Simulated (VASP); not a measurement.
A 63-atom supercell of SiC (zinc blende) holds O on the C site with a neighbouring Si vacancy in charge state +0. It is relaxed twice: without spin polarisation (moment 0), and spin-polarised with the total moment held at 2 μB. The run without spin polarisation leaves levels at the Fermi energy partly filled, so it isn't a proper singlet; an open-shell singlet with broken spin symmetry was not tried and could lie lower. Level of theory: PBE GGA, VASP's PBE PAW potentials (set 64) (plane waves; VASP). Settings: PREC = Normal, LREAL = Auto, ISYM = 0, EDIFF = 1E-5, 400 eV cut-off, 1×1×1 Γ-centred mesh, Gaussian smearing of 0.050 eV, potentials Si C O.

The supercell is sampled at Γ alone, which is coarse: total energies, pressure and levels can be off, energies of defects by several tenths of an eV.

Which spin state lies lower, and by how much?

The state with 2 μB lies lower, by 0.43 eV against the run without spin polarisation. This is not the true singlet–triplet splitting.

The cell is a supercell with a defect, built from SiC (zinc blende).
